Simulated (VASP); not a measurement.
# Ti3Pb4O10 in VASP: relaxation of the atoms with LDA

Aim: the relaxation of the atoms of Ti3Pb4O10 with LDA.

Everything below comes from runs of VASP 6.6.1. Logs are shortened: lines on timing, memory, paths and dates and some standing lists are left out, and cuts for length are marked.

## Step 1: The cell of the first run

The cell holds a slab with vacuum, 17 atoms: a = 3.930 Å, b = 3.930 Å, c = 29.790 Å, α = 90.00°, β = 90.00°, γ = 90.00°.

## Step 2: Relaxation of the atoms, LDA

Input file INCAR:

```
SYSTEM = Ti3Pb4O10
PREC     = Accurate       ! precision mode
ENCUT    = 520            ! plane-wave cutoff, eV
EDIFF    = 1E-7           ! SCF threshold, eV
ISMEAR   = 0              ! smearing method
SIGMA    = 0.01           ! smearing width, eV
LREAL    = .FALSE.        ! projectors in reciprocal space
LASPH    = .TRUE.         ! aspherical terms in the spheres
NELM     = 120            ! most SCF steps
ALGO     = Normal         ! electronic algorithm
ISIF     = 2              ! what is computed and relaxed
LWAVE    = .FALSE.        ! write WAVECAR
LCHARG   = .FALSE.        ! write CHGCAR
LDIPOL   = .TRUE.       
IDIPOL   = 3            
DIPOL    = 0.5 0.5 0.500
GGA      = CA             ! functional
IBRION   = 2              ! ionic algorithm
NSW      = 100            ! ionic steps
EDIFFG   = -0.003         ! ionic threshold
GGA_COMPAT= .FALSE.      
NELMIN   = 4            
NELMDL   = -8           
KPAR     = 4
```

Input file KPOINTS:

```
Automatic mesh
0
G
  8 8 1
  0 0 0
```

Input file POSCAR:

```
Ti3Pb4O10
1.0
    3.9300000000      0.0000000000      0.0000000000
    0.0000000000      3.9300000000      0.0000000000
    0.0000000000      0.0000000000     29.7900000000
Pb O Ti
4 10 3
Direct
    0.0000000000      0.0000000000      0.3021148036
    0.0000000000      0.0000000000      0.4340382679
    0.0000000000      0.0000000000      0.5659617321
    0.0000000000      0.0000000000      0.6978851964
    0.5000000000      0.5000000000      0.3021148036
    0.0000000000      0.5000000000      0.3680765358
    0.5000000000      0.0000000000      0.3680765358
    0.5000000000      0.5000000000      0.4340382679
    0.0000000000      0.5000000000      0.5000000000
    0.5000000000      0.0000000000      0.5000000000
    0.5000000000      0.5000000000      0.5659617321
    0.0000000000      0.5000000000      0.6319234642
    0.5000000000      0.0000000000      0.6319234642
    0.5000000000      0.5000000000      0.6978851964
    0.5000000000      0.5000000000      0.3680765358
    0.5000000000      0.5000000000      0.5000000000
    0.5000000000      0.5000000000      0.6319234642
```

Potentials or basis: VASP PAW LDA potentials, release 64 (Pb_d, O, Ti_sv).

Started as:

```bash
cat potpaw_LDA.64/Pb_d/POTCAR potpaw_LDA.64/O/POTCAR potpaw_LDA.64/Ti_sv/POTCAR > POTCAR
mpirun -np 4 vasp_std > vasp.out
```

OUTCAR:

```text
SYSTEM = Ti3Pb4O10
   PREC = Accurate
   ENCUT = 520
   EDIFF = 1E-7
   ISMEAR = 0
   LREAL = .FALSE.
   LASPH = .TRUE.
   NELM = 120
   ISIF = 2
   GGA = CA
   IBRION = 2
   NSW = 100
   EDIFFG = -0.003
   NELMIN = 4
   NELMDL = -8

 ion  position               nearest neighbor table
   1  0.000  0.000  0.302-   5 2.78   5 2.78   5 2.78   5 2.78   6 2.78   7 2.78   7 2.78   6 2.78
                            15 3.40  15 3.40  15 3.40  15 3.40   2 3.93
   2  0.000  0.000  0.434-   6 2.78   7 2.78   9 2.78  10 2.78   6 2.78   9 2.78   7 2.78  10 2.78
                             8 2.78   8 2.78   8 2.78   8 2.78  16 3.40  15 3.40  15 3.40  15 3.40
   3  0.000  0.000  0.566-   9 2.78  10 2.78  12 2.78  13 2.78   9 2.78  12 2.78  10 2.78  13 2.78
                            11 2.78  11 2.78  11 2.78  11 2.78  17 3.40  16 3.40  16 3.40  16 3.40
   4  0.000  0.000  0.698-  14 2.78  14 2.78  14 2.78  14 2.78  13 2.78  13 2.78  12 2.78  12 2.78
                            17 3.40  17 3.40  17 3.40  17 3.40   3 3.93
   5  0.500  0.500  0.302-  15 1.97   1 2.78   1 2.78   1 2.78   1 2.78
   6  0.000  0.500  0.368-  15 1.97  15 1.97   2 2.78   2 2.78   1 2.78   1 2.78
   7  0.500  0.000  0.368-  15 1.97  15 1.97   2 2.78   2 2.78   1 2.78   1 2.78
   8  0.500  0.500  0.434-  15 1.96  16 1.96   2 2.78   2 2.78   2 2.78   2 2.78
   9  0.000  0.500  0.500-  16 1.97  16 1.97   2 2.78   2 2.78   3 2.78   3 2.78
  10  0.500  0.000  0.500-  16 1.97  16 1.97   2 2.78   3 2.78   2 2.78   3 2.78
  11  0.500  0.500  0.566-  16 1.96  17 1.96   3 2.78   3 2.78   3 2.78   3 2.78
  12  0.000  0.500  0.632-  17 1.97  17 1.97   3 2.78   3 2.78   4 2.78   4 2.78
  13  0.500  0.000  0.632-  17 1.97  17 1.97   3 2.78   3 2.78   4 2.78   4 2.78
  14  0.500  0.500  0.698-  17 1.97   4 2.78   4 2.78   4 2.78   4 2.78
  15  0.500  0.500  0.368-   8 1.96   7 1.97   6 1.97   7 1.97   6 1.97   5 1.97   2 3.40   2 3.40
                             2 3.40   2 3.40   1 3.40   1 3.40   1 3.40   1 3.40
  16  0.500  0.500  0.500-   8 1.96  11 1.96  10 1.97   9 1.97  10 1.97   9 1.97   2 3.40   3 3.40
                             2 3.40   2 3.40   3 3.40   3 3.40   2 3.40   3 3.40
  17  0.500  0.500  0.632-  11 1.96  12 1.97  13 1.97  13 1.97  12 1.97  14 1.97   3 3.40   3 3.40
                             3 3.40   3 3.40   4 3.40   4 3.40   4 3.40   4 3.40

  LATTYP: Found a simple tetragonal cell.
 ALAT       =     3.9300000000
 C/A-ratio  =     7.5801526718

  Lattice vectors:

 A1 = (   3.9300000000,   0.0000000000,   0.0000000000)
 A2 = (   0.0000000000,   3.9300000000,   0.0000000000)
 A3 = (   0.0000000000,   0.0000000000,  29.7900000000)

Analysis of symmetry for initial positions (statically):
=====================================================================
 Subroutine PRICEL returns:
 Original cell was already a primitive cell.

 Routine SETGRP: Setting up the symmetry group for a
 simple tetragonal supercell.

 Subroutine GETGRP returns: Found 16 space group operations
 (whereof 16 operations were pure point group operations)
 out of a pool of 16 trial point group operations.

The static configuration has the point symmetry D_4h.

Analysis of symmetry for dynamics (positions and initial velocities):
=====================================================================
 Subroutine PRICEL returns:
 Original cell was already a primitive cell.

 Routine SETGRP: Setting up the symmetry group for a
 simple tetragonal supercell.

 Subroutine GETGRP returns: Found 16 space group operations
 (whereof 16 operations were pure point group operations)
 out of a pool of 16 trial point group operations.

The dynamic configuration has the point symmetry D_4h.

 Subroutine INISYM returns: Found 16 space group operations
 (whereof 16 operations are pure point group operations),
 and found     1 'primitive' translations

----------------------------------------------------------------------------------------

                                     Primitive cell

  volume of cell :     460.1036

  direct lattice vectors                    reciprocal lattice vectors
     3.930000000  0.000000000  0.000000000     0.254452926  0.000000000  0.000000000
     0.000000000  3.930000000  0.000000000     0.000000000  0.254452926  0.000000000
     0.000000000  0.000000000 29.790000000     0.000000000  0.000000000  0.033568312

  length of vectors
     3.930000000  3.930000000 29.790000000     0.254452926  0.254452926  0.033568312

  position of ions in fractional coordinates (direct lattice)
     0.000000000  0.000000000  0.302114804
[... 95 lines left out ...]
   LASPH  =      T    aspherical Exc in radial PAW
   ENCUT  =  520.0 eV  38.22 Ry    6.18 a.u.   7.31  7.31 55.39*2*pi/ulx,y,z
   NELM   =    120;   NELMIN=  4; NELMDL= -8     # of ELM steps
   EDIFF  = 0.1E-06   stopping-criterion for ELM
   LREAL  =      F    real-space projection
   EDIFFG = -.3E-02   stopping-criterion for IOM
   NSW    =    100    number of steps for IOM
   IBRION =      2    ionic relax: 0-MD 1-quasi-New 2-CG
   NFREE  =      1    steps in history (QN), initial steepest desc. (CG)
   ISIF   =      2    stress and relaxation
   ISYM   =      2    0-nonsym 1-usesym 2-fastsym
   POTIM  = 0.5000    time-step for ionic-motion
   TEBEG  =    0.0;   TEEND  =   0.0 temperature during run
   PSTRESS=    0.0 pullay stress
   NELECT =     152.0000    total number of electrons
   NUPDOWN=      -1.0000    fix difference up-down
   EMIN   =  10.00;   EMAX   =-10.00  energy-range for DOS
   EFERMI =   0.00;   METHOD = LEGACY
   ISMEAR =     0;   SIGMA  =   0.01  broadening in eV -4-tet -1-fermi 0-gaus
   EFERMI_NEDOS =   21; number of points for ismear=-14 and -15
   IALGO  =     38    algorithm
   IMIX   =      4    mixing-type and parameters
     AMIX     =   0.40;   BMIX     =  1.00
     AMIX_MAG =   1.60;   BMIX_MAG =  1.00
  volume/ion in A,a.u.               =      27.06       182.64
  Fermi-wavevector in a.u.,A,eV,Ry     =   1.131716  2.138633 17.426088  1.280781
  Thomas-Fermi vector in A             =   2.268416
   LORBIT       =      0    0 simple, 1 ext, 2 COOP (PROOUT), +10 PAW based schemes
   GGA     = CA    functional components
   LHFCALC =     F    Hartree Fock is set to
   AEXX    =    0.0000 exact exchange contribution
   IVDW    =     0    specifies the selected vdW correction
   LEPSILON=     F    determine dielectric tensor
   LRPA    =     F    only Hartree local field effects (RPA)
 conjugate gradient relaxation of ions
 non-spin polarized calculation
 Gauss-broadening in eV      SIGMA  =   0.01
  energy-cutoff  :      520.00
  volume of cell :      460.10
 maximum number of plane-waves:     12426
 NGX is ok and might be reduce to    30
   NGX = 15   NGY = 15   NGZ =111

--------------------------------------- Ionic step        1  -------------------------------------------

 number of electron     151.9999964 magnetization

 Free energy of the ion-electron system (eV)
  ---------------------------------------------------
  ext. energy  EPLUGINS =         0.00000000
  ---------------------------------------------------
  free energy    TOTEN  =      -136.01755609 eV

  energy without entropy =     -136.01755609  energy(sigma->0) =     -136.01755609

------------------------ aborting loop because EDIFF is reached ----------------------------------------

  FORCE on cell =-STRESS in cart. coord.  units (eV):
  Direction    XX          YY          ZZ          XY          YZ          ZX
  --------------------------------------------------------------------------------------
  -------------------------------------------------------------------------------------
  Total      -13.5366056    -13.5366056     -9.9604461      0.0000000     -0.0000000      0.0000000
  in kB      -47.1373054    -47.1373054    -34.6843665      0.0000000     -0.0000000      0.0000000
  external PRESSURE =     -42.9863258 kB  Pullay stress =       0.0000000 kB
[... 134 lines left out ...]
  FREE ENERGIE OF THE ION-ELECTRON SYSTEM (eV)
  ---------------------------------------------------
  free  energy   TOTEN  =      -136.2360708955 eV

  energy  without entropy=     -136.2360708955  energy(sigma->0) =     -136.23607090

[... ionic steps 4 to 30 ...]

--------------------------------------- Ionic step       31  -------------------------------------------

 number of electron     151.9999956 magnetization

 dipolmoment           0.000000      0.000000     -0.000000 electrons x Angstroem

------------------------ aborting loop because EDIFF is reached ----------------------------------------

  FORCE on cell =-STRESS in cart. coord.  units (eV):
  Direction    XX          YY          ZZ          XY          YZ          ZX
  --------------------------------------------------------------------------------------
  -------------------------------------------------------------------------------------
  Total       -6.7126718     -6.7126718     -0.3044162      0.0000000      0.0000000      0.0000000
  in kB      -23.3749339    -23.3749339     -1.0600411      0.0000000      0.0000000      0.0000000
  external PRESSURE =     -15.9366363 kB  Pullay stress =       0.0000000 kB
[... 89 lines left out ...]
--------------------------------------- Ionic step       33  -------------------------------------------

 number of electron     151.9999956 magnetization

 dipolmoment           0.000000      0.000000      0.000000 electrons x Angstroem

 Free energy of the ion-electron system (eV)
  ---------------------------------------------------
  ext. energy  EPLUGINS =         0.00000000
  ---------------------------------------------------
  free energy    TOTEN  =      -136.50835720 eV

  energy without entropy =     -136.50835720  energy(sigma->0) =     -136.50835720

 E-fermi :   0.2996     XC(G=0):  -6.0186

 val. band max:        0.1407483457   @ k =   0.5000   0.0000   0.0000
 cond. band min:       1.6769565682   @ k =   0.0000   0.0000   0.0000
 fundamental gap:      1.5362082225
 Fermi energy:         0.2995514006

 k-point     1 :       0.0000    0.0000    0.0000
  band No.  band energies     occupation
      1     -55.8549      2.00000
      2     -55.7620      2.00000
      3     -55.7620      2.00000
      4     -32.5346      2.00000
      5     -32.5346      2.00000
      6     -32.5170      2.00000
[... 1354 lines left out ...]
     87       5.0539      0.00000
     88       5.1375      0.00000
 [bands above 88 left out]

------------------------ aborting loop because EDIFF is reached ----------------------------------------

 vacuum level on the upper side and lower side of the slab       (xc-potential included)        -0.060        -0.060

  FORCE on cell =-STRESS in cart. coord.  units (eV):
  Direction    XX          YY          ZZ          XY          YZ          ZX
  --------------------------------------------------------------------------------------
  -------------------------------------------------------------------------------------
  Total       -6.6997503     -6.6997503     -0.2725496      0.0000000      0.0000000      0.0000000
  in kB      -23.3299384    -23.3299384     -0.9490749      0.0000000      0.0000000      0.0000000
  external PRESSURE =     -15.8696506 kB  Pullay stress =       0.0000000 kB
[... 32 lines left out ...]
  FREE ENERGIE OF THE ION-ELECTRON SYSTEM (eV)
  ---------------------------------------------------
  free  energy   TOTEN  =      -136.5083572012 eV

  energy  without entropy=     -136.5083572012  energy(sigma->0) =     -136.50835720

 reached required accuracy - stopping structural energy minimisation

 vacuum level on the upper side and lower side of the slab         5.333         5.333
```

It took 80 min on 4 MPI ranks of Intel Xeon 6975P-C (Granite Rapids), shared host; peak memory 0.75 GiB.

What came out:

```yaml
Free_energy: -136.5084 eV
Energy_gained_by_relaxing: 28.9 meV/atom
Ionic_steps: 33
Band_gap_on_the_k_mesh: 1.54 eV (least direct gap 1.89 eV)
```

Step by step:
```
step  energy change (eV)  largest force (eV/Å)  pressure (GPa)
   1              0.0000                1.3269           -4.30
   2             -0.2094                1.1122           -3.73
   3             -0.2185                1.1211           -3.53
   4             -0.3715                0.7171           -3.05
   5             -0.4511                0.4556           -2.29
   6             -0.4582                0.2927           -2.49
   7             -0.4595                0.1649           -2.43
   8             -0.4635                0.1262           -2.39
   9             -0.4684                0.1983           -2.26
  10             -0.4714                0.1580           -2.22
  11             -0.4764                0.1602           -2.11
  12             -0.4766                0.1667           -2.07
  13             -0.4806                0.1521           -1.99
  14             -0.4868                0.1740           -1.73
  15             -0.4896                0.1007           -1.70
  16             -0.4896                0.0893           -1.70
  17             -0.4904                0.0568           -1.65
  18             -0.4905                0.0386           -1.61
  19             -0.4907                0.0176           -1.60
  20             -0.4907                0.0168           -1.60
  21             -0.4908                0.0106           -1.61
  22             -0.4908                0.0111           -1.61
  23             -0.4908                0.0107           -1.61
  24             -0.4908                0.0042           -1.61
  25             -0.4908                0.0041           -1.61
  26             -0.4908                0.0044           -1.61
  27             -0.4908                0.0037           -1.61
  28             -0.4908                0.0038           -1.60
  29             -0.4908                0.0047           -1.60
  30             -0.4908                0.0105           -1.59
  31             -0.4908                0.0057           -1.59
  32             -0.4908                0.0036           -1.59
  33             -0.4908                0.0020           -1.59
```

Final structure:
```
CELL_PARAMETERS angstrom
3.93000 0.00000 0.00000
0.00000 3.93000 0.00000
0.00000 0.00000 29.79000
ATOMIC_POSITIONS crystal
Pb 0.00000 0.00000 0.31167
Pb 0.00000 0.00000 0.43719
Pb 0.00000 0.00000 0.56281
Pb 0.00000 0.00000 0.68833
O 0.50000 0.50000 0.30586
O 0.00000 0.50000 0.36876
O 0.50000 0.00000 0.36876
O 0.50000 0.50000 0.43541
O 0.00000 0.50000 0.50000
O 0.50000 0.00000 0.50000
O 0.50000 0.50000 0.56459
O 0.00000 0.50000 0.63124
O 0.50000 0.00000 0.63124
O 0.50000 0.50000 0.69414
Ti 0.50000 0.50000 0.36707
Ti 0.50000 0.50000 0.50000
Ti 0.50000 0.50000 0.63293
```

Caveat: spin-orbit coupling is left out, which moves the levels of the heavy elements.
